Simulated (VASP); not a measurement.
Input:

```xyz
5
Lattice="4.5006 0.0000 0.0000 0.0000 4.5006 0.0000 0.0000 0.0000 4.5006" Properties=species:S:1:pos:R:3 pbc="T T T"
Cs     0.0000     0.0000     0.0000
Ca     2.2503     2.2503     2.2503
F      0.0000     2.2503     2.2503
F      2.2503     0.0000     2.2503
F      2.2503     2.2503     0.0000
```

Calculation: PBEsol GGA, VASP's PBE PAW potentials (set 64) (plane waves; VASP 6.6.1). Settings: 520 eV cut-off, 6×6×6 Γ-centred mesh, tetrahedra with Blöchl corrections, potentials Cs_sv Ca_sv F, 24 bands for 40 electrons. With so few empty bands, the density of states is incomplete in the upper part of the conduction range, and a fall there needn't be real.

Unless said otherwise, spin-orbit coupling is left out, though it shifts the bands of the heavy elements here.

Question: Tabulate the total density of states (states/eV per cell) against energy (eV; zero at the valence-band maximum or, without a gap, the Fermi level).

Answer: 
```
E (eV) | DOS (states/eV)
    -9.95 |  0.00
    -9.71 |  0.00
    -9.47 |  0.00
    -9.23 |  0.00
    -8.99 |  0.00
    -8.63 |  0.00
    -8.39 |  0.00
    -8.15 |  0.00
    -7.91 |  0.00
    -7.67 |  0.00
    -7.43 |  0.00
    -7.19 |  0.00
    -6.95 |  0.00
    -6.71 |  0.00
    -6.47 |  0.00
    -6.11 |  0.00
    -5.87 |  0.00
    -5.63 |  0.00
    -5.39 |  0.00
    -5.15 |  0.00
    -4.91 |  0.00
    -4.67 | ### 1.59
    -4.43 | #################### 11.9
    -4.19 | ################## 10.6
    -3.95 | # 0.69
    -3.59 |  0.00
    -3.35 |  0.00
    -3.11 |  0.00
    -2.87 |  0.00
    -2.63 |  0.00
    -2.39 |  0.00
    -2.15 |  0.00
    -1.91 |  0.00
    -1.67 | ## 0.97
    -1.43 | ######## 4.99
    -1.07 | ################# 10.1
    -0.83 | ####################### 13.8
    -0.59 | ############################## 17.9
    -0.35 | ############### 9.13
    -0.11 | ############################# 17.4
     0.13 |  0.00
     0.37 |  0.00
     0.61 |  0.00
     0.85 |  0.00
     1.09 |  0.00
     1.45 |  0.00
     1.69 |  0.00
     1.93 |  0.00
     2.17 |  0.00
     2.41 |  0.00
     2.65 |  0.00
     2.89 |  0.00
     3.13 |  0.00
     3.37 |  0.00
     3.61 |  0.00
     3.97 |  0.00
     4.21 |  0.00
     4.45 |  0.00
     4.69 |  0.00
     4.93 |  0.00
     5.17 |  0.00
     5.41 |  0.00
     5.65 |  0.00
     5.89 |  0.00
     6.13 |  0.00
     6.49 |  0.00
     6.73 |  0.00
     6.97 |  0.00
     7.21 |  0.02
     7.45 |  0.09
     7.69 |  0.21
     7.93 |  0.30
     8.17 | # 0.49
     8.41 | ## 1.08
     8.65 | ##### 2.78
     9.01 | ############### 8.74
     9.25 | ############### 8.65
     9.49 | ####### 4.10
     9.73 | # 0.87
     9.97 | # 0.71
```
Within 2 eV below the valence-band maximum the largest weight inside VASP's projection spheres is F p.

The structure comes from a computed database's CsCaF3 entry (Pm-3m); how it stands against other phases isn't given here. It was relaxed first.
